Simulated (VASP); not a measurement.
VASP input:

**INCAR**
```
SYSTEM = EuS
PREC = Accurate
ENCUT = 400
EDIFF = 1E-6
NELM = 100
ALGO = Normal
LREAL = .FALSE.
LASPH = .TRUE.
ISMEAR = 0
SIGMA = 0.05
GGA = PE
LMAXMIX = 6
LWAVE = .FALSE.
LCHARG = .FALSE.
ISIF = 2
```

File POSCAR:
```
EuS
1
    0.0000000000     2.9850000000     2.9850000000
    2.9850000000     0.0000000000     2.9850000000
    2.9850000000     2.9850000000     0.0000000000
Eu S
1 1
Direct
  0.0000000000   0.0000000000   0.0000000000
  0.5000000000   0.5000000000   0.5000000000
```

### KPOINTS
```
Automatic mesh
0
Gamma
6 6 6
0 0 0
```

POTCAR, in this order: Eu_2 S (PBE.64 set). Program: vasp_gam.

The resulting files:

**standard output**
```
 POSCAR found type information on POSCAR EuS
 POSCAR found :  2 types and       2 ions
 Reading from existing POTCAR
 Reading from existing POTCAR
 LDA part: xc-table for (Slater+PW92), standard interpolation

 -----------------------------------------------------------------------------
|                                                                             |
|     EEEEEEE  RRRRRR   RRRRRR   OOOOOOO  RRRRRR      ###     ###     ###     |
|     E        R     R  R     R  O     O  R     R     ###     ###     ###     |
|     E        R     R  R     R  O     O  R     R     ###     ###     ###     |
|     EEEEE    RRRRRR   RRRRRR   O     O  RRRRRR       #       #       #      |
|     E        R   R    R   R    O     O  R   R                               |
|     E        R    R   R    R   O     O  R    R      ###     ###     ###     |
|     EEEEEEE  R     R  R     R  OOOOOOO  R     R     ###     ###     ###     |
|                                                                             |
|     You are using the Gamma-point-only version with more than one           |
|     k-point or some other non-Gamma k-point.                                |
|                                                                             |
|       ---->  I REFUSE TO CONTINUE WITH THIS SICK JOB ... BYE!!! <----       |
|                                                                             |
 -----------------------------------------------------------------------------
```

Problem. Read the log: what went wrong, and how is it fixed?

Solution. The cause: the Γ-only program was given a k-mesh. VASP stops with an error: You are using the Gamma-point-only version with more than one k-point or some other non-Gamma k-point. ----> I REFUSE TO CONTINUE WITH THIS SICK JOB ... BYE!!! <---- To mend it, run vasp_std.

The mended run (PBE GGA, plane waves, VASP's PBE PAW potentials (set 64)) converges, and its OSZICAR ends with
```
   1 F= -.10617341E+02 E0= -.10617341E+02  d E =-.311853E-14
```

The compound is EuS in the rock salt structure. The cell was not relaxed at this level. The 4f electrons are frozen in the core of the lanthanide potential, so 4f levels, which can set the real gap, and their magnetism are missing.
